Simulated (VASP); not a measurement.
# AcBr3 (Pm-3m) in VASP: notebook, part 2 of 2

VASP 6.6.1. Earlier steps stand in the parts before.

## Step 3: Single point, PBE

This run uses another cell than the first one, of 59.84 Å³/atom, 0.955 times its volume.

Input file INCAR:

```
ALGO = Normal
EDIFF = 1E-7
ENCUT = 520
GGA = PE
ISIF = 2
ISMEAR = 0
LASPH = T
LCHARG = F
LREAL = F
LWAVE = F
NBANDS = 24
NELM = 100
PREC = Accurate
SIGMA = 0.05
```

Input file KPOINTS:

```
k-points
0
Gamma
  6 6 6
```

Input file POSCAR:

```
AcBr3
1.0
    6.2090494729      0.0000000000      0.0000000000
    0.0000000000      6.2090494729      0.0000000000
    0.0000000000      0.0000000000      6.2090494729
Ac Br
1 3
Direct
    0.0000000000      0.0000000000      0.0000000000
    0.5000000000      0.0000000000      0.0000000000
    0.0000000000      0.0000000000      0.5000000000
    0.0000000000      0.5000000000      0.0000000000
```

Potentials or basis: VASP PAW PBE potentials, release 64 (Ac, Br).

Command:

```bash
$ cat potpaw_PBE.64/Ac/POTCAR potpaw_PBE.64/Br/POTCAR > POTCAR
$ mpirun -np 1 vasp_std > vasp.out
```

OUTCAR:

```text
EDIFF = 1E-7
   ENCUT = 520
   GGA = PE
   ISIF = 2
   ISMEAR = 0
   LASPH = T
   LREAL = F
   NELM = 100
   PREC = Accurate

 ion  position               nearest neighbor table
   1  0.000  0.000  0.000-   2 3.10   3 3.10   4 3.10   3 3.10   4 3.10   2 3.10
   2  0.500  0.000  0.000-   1 3.10   1 3.10
   3  0.000  0.000  0.500-   1 3.10   1 3.10
   4  0.000  0.500  0.000-   1 3.10   1 3.10

  LATTYP: Found a simple cubic cell.
 ALAT       =     6.2090494729

  Lattice vectors:

 A1 = (   6.2090494729,   0.0000000000,   0.0000000000)
 A2 = (   0.0000000000,   6.2090494729,   0.0000000000)
 A3 = (   0.0000000000,   0.0000000000,   6.2090494729)

Analysis of symmetry for initial positions (statically):
=====================================================================
 Subroutine PRICEL returns:
 Original cell was already a primitive cell.

[... 165 lines left out ...]
  ---------------------------------------------------
  free energy    TOTEN  =       -16.84054538 eV

  energy without entropy =      -16.84054538  energy(sigma->0) =      -16.84054538

 E-fermi :  -2.2108     XC(G=0):  -5.9067

 val. band max:       -2.5255624491   @ k =   0.5000   0.5000   0.5000
 cond. band min:       1.5320060112   @ k =   0.0000   0.0000   0.0000
 fundamental gap:      4.0575684603
 Fermi energy:        -2.2108184968

 k-point     1 :       0.0000    0.0000    0.0000
  band No.  band energies     occupation
      1     -36.4937      2.00000
      2     -16.2252      2.00000
      3     -16.2252      2.00000
      4     -16.2252      2.00000
      5     -15.2755      2.00000
      6     -15.1789      2.00000
[... 529 lines left out ...]
     23       3.7040      0.00000
     24       3.8639      0.00000

------------------------ aborting loop because EDIFF is reached ----------------------------------------

  FORCE on cell =-STRESS in cart. coord.  units (eV):
  Direction    XX          YY          ZZ          XY          YZ          ZX
  --------------------------------------------------------------------------------------
  -------------------------------------------------------------------------------------
  Total       -1.9989643     -1.9989643     -1.9989643      0.0000000     -0.0000000      0.0000000
  in kB      -13.3795113    -13.3795113    -13.3795113      0.0000000     -0.0000000      0.0000000
  external PRESSURE =     -13.3795113 kB  Pullay stress =       0.0000000 kB

 VOLUME and BASIS-vectors are now :
 -----------------------------------------------------------------------------
  energy-cutoff  :      520.00
  volume of cell :      239.37
      direct lattice vectors                 reciprocal lattice vectors
     6.209049473  0.000000000  0.000000000     0.161055248  0.000000000  0.000000000
     0.000000000  6.209049473  0.000000000     0.000000000  0.161055248  0.000000000
     0.000000000  0.000000000  6.209049473     0.000000000  0.000000000  0.161055248

 POSITION                                       TOTAL-FORCE (eV/Angst)
 -----------------------------------------------------------------------------------
      0.00000      0.00000      0.00000         0.000000      0.000000      0.000000
      3.10452      0.00000      0.00000         0.000000      0.000000      0.000000
      0.00000      0.00000      3.10452         0.000000      0.000000      0.000000
      0.00000      3.10452      0.00000         0.000000      0.000000      0.000000
 -----------------------------------------------------------------------------------
    total drift:                                0.000000      0.000000      0.000000

  FREE ENERGIE OF THE ION-ELECTRON SYSTEM (eV)
  ---------------------------------------------------
  free  energy   TOTEN  =       -16.8405453766 eV

  energy  without entropy=      -16.8405453766  energy(sigma->0) =      -16.84054538
```

stdout:

```text
POSCAR found type information on POSCAR AcBr
 POSCAR found :  2 types and       4 ions
 scaLAPACK will be used
 LDA part: xc-table for (Slater+PW92), standard interpolation
 POSCAR, INCAR and KPOINTS ok, starting setup
 FFT: planning ... GRIDC
 FFT: planning ... GRID_SOFT
 FFT: planning ... GRID
 WAVECAR not read
 entering main loop
```

Run time: 1.9 min. Hardware: 1 thread of Intel Xeon 6975P-C, shared host; peak memory 0.4 GiB.

What came out:

```
Free energy            : -16.8405 eV
Pressure               : -1.3 GPa
Band gap on the k mesh : 4.06 eV, indirect (least direct gap 4.44 eV)
```

Levels at points of the mesh, in eV from the valence-band top:
| k point | band 13 | band 14 | band 15 | band 16 | band 17 | band 18 | band 19 | band 20 |
| --- | --- | --- | --- | --- | --- | --- | --- | --- |
| (0.00, 0.00, 0.00) | -0.45 | -0.39 | -0.39 | -0.39 | 4.06 | 4.06 | 4.06 | 4.50 |
| (0.50, 0.00, 0.00) | -0.62 | -0.43 | -0.42 | -0.42 | 4.09 | 4.99 | 5.06 | 5.06 |
| (0.50, 0.50, 0.00) | -0.63 | -0.52 | -0.52 | 0.00 | 5.10 | 5.10 | 5.24 | 5.96 |
| (0.50, 0.50, 0.50) | -1.16 | 0.00 | 0.00 | 0.00 | 6.01 | 6.01 | 6.01 | 6.22 |

Caveat: spin-orbit coupling is left out, which moves the levels of the heavy elements.
